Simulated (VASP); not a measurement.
# CuF2 (P1) in VASP: single point with PBE+U

Aim: the single point of CuF2 with PBE+U.

All numbers are computed with VASP 6.6.1; they aren't measurements. Logs are shortened: lines on timing, memory, paths and dates and some standing lists are left out, and cuts for length are marked.

## (1) The cell of the first run

The typed cell holds 6 atoms: a = 3.499 Å, b = 4.422 Å, c = 4.690 Å, α = 86.57°, β = 79.82°, γ = 92.95°.

## (2) Single point, PBE+U, collinear spin

Contents of POSCAR:

```
CuF2
1.0
    3.4966360000     -0.0878460000      0.0973160000
   -0.1212960000      4.4181530000      0.1530290000
    0.7041020000      0.1394630000      4.6344690000
Cu F
2 4
Direct
    0.9835910000      0.9821340000      0.0128850000
    0.4072020000      0.5077030000      0.4672720000
    0.9363720000      0.3302680000      0.3355700000
    0.5863430000      0.7813680000      0.2170140000
    0.0020400000      0.7117550000      0.7152330000
    0.4560580000      0.1488270000      0.7832790000
```

Contents of INCAR.step1:

```
PREC     = Accurate       # precision mode
ENCUT    = 520            # plane-wave cutoff, eV
EDIFF    = 1E-6           # SCF threshold, eV
ISMEAR   = 1              # smearing method
SIGMA    = 0.108          # smearing width, eV
LREAL    = False          # projectors in reciprocal space
LASPH    = True           # aspherical terms in the spheres
NELM     = 150            # most SCF steps
ALGO     = Normal         # electronic algorithm
ISIF     = 2              # what is computed and relaxed
LWAVE    = False          # write WAVECAR
LCHARG   = True           # write CHGCAR
ISPIN    = 2              # spin polarisation
MAGMOM   = 1 1 0 0 0 0    # initial moments
LMAXMIX  = 4              # l up to which the mixer works
LDAU     = True           # DFT+U
LDAUTYPE = 2            
LDAUL    = 2 -1           # shell
LDAUU    = 2.15 0         # U, eV
LDAUJ    = 0 0          
LDAUPRINT= 1            
GGA      = PE             # functional
NBANDS   = 38             # bands
```

Contents of KPOINTS.step1:

```
regular mesh
0
Gamma
  5 4 4
```

Contents of INCAR.step2:

```
PREC     = Accurate       # precision mode
ENCUT    = 520            # plane-wave cutoff, eV
EDIFF    = 1E-6           # SCF threshold, eV
ISMEAR   = -5             # smearing method
SIGMA    = 0.108          # smearing width, eV
LREAL    = False          # projectors in reciprocal space
LASPH    = True           # aspherical terms in the spheres
NELM     = 150            # most SCF steps
ALGO     = Normal         # electronic algorithm
ISIF     = 2              # what is computed and relaxed
LWAVE    = False          # write WAVECAR
LCHARG   = False          # write CHGCAR
ISPIN    = 2              # spin polarisation
MAGMOM   = 1 1 0 0 0 0    # initial moments
LORBIT   = 11             # projections on sites
LMAXMIX  = 4              # l up to which the mixer works
LDAU     = True           # DFT+U
LDAUTYPE = 2            
LDAUL    = 2 -1           # shell
LDAUU    = 2.15 0         # U, eV
LDAUJ    = 0 0          
LDAUPRINT= 1            
GGA      = PE             # functional
NBANDS   = 38             # bands
NEDOS    = 1001           # points of the DOS
ICHARG   = 11             # starting density
```

Contents of KPOINTS.step2:

```
regular mesh
0
Gamma
  8 6 6
```

Potentials or basis: VASP PAW PBE potentials, release 64 (Cu, F).

The run is started by

```
$ cat potpaw_PBE.64/Cu/POTCAR potpaw_PBE.64/F/POTCAR > POTCAR
$ cp INCAR.step1 INCAR
$ cp KPOINTS.step1 KPOINTS
$ mpirun -np 1 vasp_std > vasp.out
$ cp INCAR.step2 INCAR
$ cp KPOINTS.step2 KPOINTS
$ mpirun -np 1 vasp_std > vasp.out
```

OUTCAR:

```text
PREC = Accurate
   ENCUT = 520
   EDIFF = 1E-6
   ISMEAR = -5
   LREAL = False
   LASPH = True
   NELM = 150
   ISIF = 2
   ISPIN = 2
   LORBIT = 11
   GGA = PE
   ICHARG = 11

 ion  position               nearest neighbor table
   1  0.984  0.982  0.013-   4 1.71   5 1.89   6 1.89   3 2.21
   2  0.407  0.508  0.467-   4 1.65   5 1.96   3 2.00   3 2.06   6 2.14
   3  0.936  0.330  0.336-   2 2.00   2 2.06   1 2.21
   4  0.586  0.781  0.217-   2 1.65   1 1.71
   5  0.002  0.712  0.715-   1 1.89   2 1.96
   6  0.456  0.149  0.783-   1 1.89   2 2.14

  LATTYP: Found a triclinic cell.
 ALAT       =     6.2507419118
 B/A-ratio  =     0.7502668006
 C/A-ratio  =     1.5483144260
 COS(alpha) =     0.0092712502
 COS(beta)  =     0.6667378313
 COS(gamma) =     0.7079675075

  Lattice vectors:

 A1 = (  -0.8253980000,   4.2786900000,  -4.4814400000)
 A2 = (  -0.7041020000,  -0.1394630000,  -4.6344690000)
 A3 = (  -3.7392280000,   8.9241520000,   0.2087420000)

Analysis of symmetry for initial positions (statically):
=====================================================================
 Subroutine PRICEL returns:
 Original cell was already a primitive cell.

 Routine SETGRP: Setting up the symmetry group for a
 triclinic supercell.

 Subroutine GETGRP returns: Found  1 space group operations
 (whereof  1 operations were pure point group operations)
 out of a pool of  2 trial point group operations.

The static configuration has the point symmetry C_1 .

Analysis of symmetry for dynamics (positions and initial velocities):
=====================================================================
 Subroutine PRICEL returns:
 Original cell was already a primitive cell.

 Routine SETGRP: Setting up the symmetry group for a
 triclinic supercell.

 Subroutine GETGRP returns: Found  1 space group operations
 (whereof  1 operations were pure point group operations)
 out of a pool of  2 trial point group operations.

The dynamic configuration has the point symmetry C_1 .

Analysis of structural, dynamic, and magnetic symmetry:
=====================================================================
 Subroutine PRICEL returns:
 Original cell was already a primitive cell.

 Routine SETGRP: Setting up the symmetry group for a
 triclinic supercell.

 Subroutine GETGRP returns: Found  1 space group operations
 (whereof  1 operations were pure point group operations)
 out of a pool of  2 trial point group operations.

The overall configuration has the point symmetry C_1 .

 Subroutine INISYM returns: Found  1 space group operations
 (whereof  1 operations are pure point group operations),
 and found     1 'primitive' translations

----------------------------------------------------------------------------------------

                                     Primitive cell

  volume of cell :      71.1585

  direct lattice vectors                    reciprocal lattice vectors
     3.496636000 -0.087846000  0.097316000     0.287448987  0.009414057 -0.043954619
    -0.121296000  4.418153000  0.153029000     0.005912031  0.226768705 -0.007722248
     0.704102000  0.139463000  4.634469000    -0.006231156 -0.007685525  0.216952409

  length of vectors
     3.499092831  4.422466114  4.689724135     0.290942525  0.226977159  0.217177905

  position of ions in fractional coordinates (direct lattice)
     0.983591000  0.982134000  0.012885000
[... 149 lines left out ...]

 occupancies and eigenvectors

  o =  0.3183  v =  0.0000  0.0000  0.0000  0.0000  0.0000  0.3559 -0.6989 -0.2068 -0.4524  0.3707      0.0000  0.0000  0.0000  0.0000  0.0000  0.0000  0.0000  0.0000  0.0000  0.0000
  o =  0.9601  v =  0.0000  0.0000  0.0000  0.0000  0.0000 -0.6415 -0.6244 -0.0980  0.4232 -0.0996      0.0000  0.0000  0.0000  0.0000  0.0000  0.0000  0.0000  0.0000  0.0000  0.0000
  o =  0.9695  v =  0.0000  0.0000  0.0000  0.0000  0.0000 -0.4314  0.1761 -0.5749 -0.5991 -0.3057      0.0000  0.0000  0.0000  0.0000  0.0000  0.0000  0.0000  0.0000  0.0000  0.0000
  o =  0.9699  v = -0.7231 -0.4995 -0.3304  0.1535 -0.3080  0.0000  0.0000  0.0000  0.0000  0.0000      0.0000  0.0000  0.0000  0.0000  0.0000  0.0000  0.0000  0.0000  0.0000  0.0000
  o =  0.9724  v =  0.0874 -0.4065  0.4934  0.7111  0.2792  0.0000  0.0000  0.0000  0.0000  0.0000      0.0000  0.0000  0.0000  0.0000  0.0000  0.0000  0.0000  0.0000  0.0000  0.0000
  o =  0.9746  v =  0.0000  0.0000  0.0000  0.0000  0.0000 -0.2282  0.3007 -0.3824  0.2019  0.8189      0.0000  0.0000  0.0000  0.0000  0.0000  0.0000  0.0000  0.0000  0.0000  0.0000
  o =  0.9797  v =  0.3125 -0.2948  0.4083 -0.1823 -0.7845  0.0000  0.0000  0.0000  0.0000  0.0000      0.0000  0.0000  0.0000  0.0000  0.0000  0.0000  0.0000  0.0000  0.0000  0.0000
  o =  0.9811  v =  0.0000  0.0000  0.0000  0.0000  0.0000 -0.4730  0.0153  0.6862 -0.4654  0.2977      0.0000  0.0000  0.0000  0.0000  0.0000  0.0000  0.0000  0.0000  0.0000  0.0000
  o =  0.9826  v =  0.5103  0.0041 -0.6559  0.4946 -0.2546  0.0000  0.0000  0.0000  0.0000  0.0000      0.0000  0.0000  0.0000  0.0000  0.0000  0.0000  0.0000  0.0000  0.0000  0.0000
  o =  1.0235  v = -0.3337  0.7059  0.2247  0.4392 -0.3833  0.0000  0.0000  0.0000  0.0000  0.0000      0.0000  0.0000  0.0000  0.0000  0.0000  0.0000  0.0000  0.0000  0.0000  0.0000

atom =   2  type =  1  l = 2

 onsite density matrix

spin component  1

  0.9914 -0.0120  0.0002  0.0024 -0.0037
 -0.0120  1.0018 -0.0098 -0.0016  0.0189
  0.0002 -0.0098  0.9829 -0.0034 -0.0034
  0.0024 -0.0016 -0.0034  0.9855 -0.0007
 -0.0037  0.0189 -0.0034 -0.0007  0.9878

spin component  2

  0.8409  0.2226 -0.0674 -0.0249  0.1339
  0.2226  0.5808  0.1091  0.0258 -0.2226
 -0.0674  0.1091  0.9466 -0.0121  0.0676
 -0.0249  0.0258 -0.0121  0.9708  0.0168
  0.1339 -0.2226  0.0676  0.0168  0.8431

 occupancies and eigenvectors

  o =  0.2888  v =  0.0000  0.0000  0.0000  0.0000  0.0000 -0.4385  0.7531 -0.2158 -0.0592  0.4365      0.0000  0.0000  0.0000  0.0000  0.0000  0.0000  0.0000  0.0000  0.0000  0.0000
  o =  0.9594  v =  0.0000  0.0000  0.0000  0.0000  0.0000  0.5347  0.5644  0.2667  0.5191 -0.2344      0.0000  0.0000  0.0000  0.0000  0.0000  0.0000  0.0000  0.0000  0.0000  0.0000
  o =  0.9721  v =  0.2592  0.6275  0.4080  0.1005 -0.6021  0.0000  0.0000  0.0000  0.0000  0.0000      0.0000  0.0000  0.0000  0.0000  0.0000  0.0000  0.0000  0.0000  0.0000  0.0000
  o =  0.9723  v =  0.0000  0.0000  0.0000  0.0000  0.0000 -0.2254  0.3061  0.1204 -0.5074 -0.7639      0.0000  0.0000  0.0000  0.0000  0.0000  0.0000  0.0000  0.0000  0.0000  0.0000
  o =  0.9794  v =  0.0000  0.0000  0.0000  0.0000  0.0000  0.5708  0.1064 -0.7431 -0.3320 -0.0224      0.0000  0.0000  0.0000  0.0000  0.0000  0.0000  0.0000  0.0000  0.0000  0.0000
  o =  0.9795  v = -0.0232 -0.0712  0.7363  0.4590  0.4914  0.0000  0.0000  0.0000  0.0000  0.0000      0.0000  0.0000  0.0000  0.0000  0.0000  0.0000  0.0000  0.0000  0.0000  0.0000
  o =  0.9822  v =  0.0000  0.0000  0.0000  0.0000  0.0000  0.3810  0.0964  0.5619 -0.5995  0.4129      0.0000  0.0000  0.0000  0.0000  0.0000  0.0000  0.0000  0.0000  0.0000  0.0000
  o =  0.9850  v =  0.5945  0.0746  0.2099 -0.6825  0.3620  0.0000  0.0000  0.0000  0.0000  0.0000      0.0000  0.0000  0.0000  0.0000  0.0000  0.0000  0.0000  0.0000  0.0000  0.0000
  o =  0.9906  v =  0.6712  0.0976 -0.4408  0.5580  0.1851  0.0000  0.0000  0.0000  0.0000  0.0000      0.0000  0.0000  0.0000  0.0000  0.0000  0.0000  0.0000  0.0000  0.0000  0.0000
  o =  1.0223  v = -0.3581  0.7655 -0.2302 -0.0443  0.4803  0.0000  0.0000  0.0000  0.0000  0.0000      0.0000  0.0000  0.0000  0.0000  0.0000  0.0000  0.0000  0.0000  0.0000  0.0000

 number of electron      49.9999993 magnetization       2.0011783

 Free energy of the ion-electron system (eV)
  ---------------------------------------------------
  ext. energy  EPLUGINS =         0.00000000
  ---------------------------------------------------
  free energy    TOTEN  =       -21.09218620 eV

  energy without entropy =      -21.09218620  energy(sigma->0) =      -21.09218620

 E-fermi :   0.7869     XC(G=0): -10.0496

 val. band max:        0.7528110584   @ k =  -0.0000  -0.3333   0.1667
 cond. band min:       1.5212839264   @ k =   0.2500  -0.0000   0.1667
 fundamental gap:      0.7684728680
 Fermi energy:         0.7869122867

 spin component 1

 k-point     1 :       0.0000    0.0000    0.0000
  band No.  band energies     occupation
      1     -23.0337      1.00000
      2     -21.2051      1.00000
      3     -20.7513      1.00000
      4     -20.5543      1.00000
      5      -7.3691      1.00000
      6      -5.3698      1.00000
[... 1913 lines left out ...]
     36      16.7551      0.00000
     37      18.3716      0.00000

 [... further k-points ...]

 [bands above 37 left out]

------------------------ aborting loop because EDIFF is reached ----------------------------------------

  FORCE on cell =-STRESS in cart. coord.  units (eV):
  Direction    XX          YY          ZZ          XY          YZ          ZX
  --------------------------------------------------------------------------------------
  -------------------------------------------------------------------------------------
  Total        4.2979839      6.9184899      5.8331320      4.6618654     -5.7508806     -3.2791016
  in kB       96.7716890    155.7739531    131.3364696    104.9646991   -129.4845299    -73.8309408
  external PRESSURE =     127.9607039 kB  Pullay stress =       0.0000000 kB

 VOLUME and BASIS-vectors are now :
 -----------------------------------------------------------------------------
  energy-cutoff  :      520.00
  volume of cell :       71.16
      direct lattice vectors                 reciprocal lattice vectors
     3.496636000 -0.087846000  0.097316000     0.287448987  0.009414057 -0.043954619
    -0.121296000  4.418153000  0.153029000     0.005912031  0.226768705 -0.007722248
     0.704102000  0.139463000  4.634469000    -0.006231156 -0.007685525  0.216952409

 POSITION                                       TOTAL-FORCE (eV/Angst)
 -----------------------------------------------------------------------------------
      3.32920      4.25461      0.30573         2.602774      2.175375     -1.541851
      1.69126      2.27251      2.28288         0.463012     -4.326413      4.407083
      3.47037      1.42372      1.69685        -0.443123     -1.016152     -1.154483
      2.10825      3.43096      1.18238        -1.783344      2.669700     -1.712758
      0.42440      3.24421      3.42384        -0.143143     -0.517317     -0.221103
      2.12813      0.72672      3.69724        -0.696176      1.014807      0.223112
 -----------------------------------------------------------------------------------
    total drift:                               -0.000492      0.000986     -0.001932

  FREE ENERGIE OF THE ION-ELECTRON SYSTEM (eV)
  ---------------------------------------------------
  free  energy   TOTEN  =       -21.0921862043 eV

  energy  without entropy=      -21.0921862043  energy(sigma->0) =      -21.09218620

 total charge

# of ion       s       p       d       tot
------------------------------------------
    1        0.326   0.365   9.111   9.803
    2        0.323   0.401   9.111   9.834
    3        1.738   4.332   0.000   6.069
    4        1.738   4.449   0.000   6.187
    5        1.738   4.344   0.000   6.082
    6        1.739   4.326   0.000   6.065
--------------------------------------------------
tot          7.600  18.217  18.222  44.039

 magnetization (x)

# of ion       s       p       d       tot
------------------------------------------
    1        0.009   0.006   0.725   0.740
    2        0.006   0.013   0.767   0.786
    3        0.003   0.107   0.000   0.110
    4        0.006   0.091   0.000   0.098
    5        0.004   0.130   0.000   0.134
    6        0.002   0.101   0.000   0.103
--------------------------------------------------
tot          0.031   0.448   1.492   1.971
```

Run time: 4.8 min. Hardware: 1 thread of Intel Xeon 6975P-C (Granite Rapids), shared host; peak memory 0.59 GiB.

What came out:

```yaml
Net_moment: 2.00 μB per cell
Site_moments: Cu +0.74, +0.79; F +0.11, +0.10, +0.13 (each value once) μB
Valence_electrons_inside_the_program's_atomic_spheres: Cu 9.80, 9.83; F 6.07, 6.19, 6.08 (each value once)
```

Eigenvalues of the final occupation matrices:
```csv
site,spin,trace,eigenvalues
site 1 d,1,4.93,0.97 0.97 0.98 0.98 1.02
site 1 d,2,4.20,0.32 0.96 0.97 0.97 0.98
site 2 d,1,4.95,0.97 0.98 0.98 0.99 1.02
site 2 d,2,4.18,0.29 0.96 0.97 0.98 0.98
```
